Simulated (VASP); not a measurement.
Here is the system:

```
CELL_PARAMETERS angstrom
      1.77011    -3.06592     0.00000
      1.77011     3.06592     0.00000
      0.00000     0.00000     6.55909
ATOMIC_POSITIONS crystal
  Ti 0.00000 0.00000 0.00000
  Se 0.33333 0.66667 0.23619
  Se 0.68298 0.31702 0.76381
```

Calculation: PBE GGA, VASP's PBE PAW potentials (set 64) (plane waves; VASP). Settings: 480 eV cut-off, 10×10×4 Γ-centred mesh, first-order Methfessel-Paxton smearing of 0.10 eV, potentials Ti_sv Se.

Without a dispersion term in the relaxation, distances and binding between the weakly bound layers, chains or molecules are unreliable, and so is what depends on them.

Problem. Give the force on each atom (eV/Å).

Solution. 
```json
[
 {"atom": "Ti1", "Fx": "0.000", "Fy": "-0.151", "Fz": "0.067"},
 {"atom": "Se2", "Fx": "0.000", "Fy": "-0.197", "Fz": "-0.015"},
 {"atom": "Se3", "Fx": "0.000", "Fy": "0.348", "Fz": "-0.052"}
]
```

Problem. Give the stress tensor in GPa (positive for a compressed cell).

Solution. 
```
-0.24   0.00   0.00
 0.00   0.75  -1.87
 0.00  -1.87   0.27
```
The pressure is its mean diagonal, 0.26 GPa.

The compound is TiSe2 in the 1T layered structure. This cell was strained or had an atom moved on purpose.
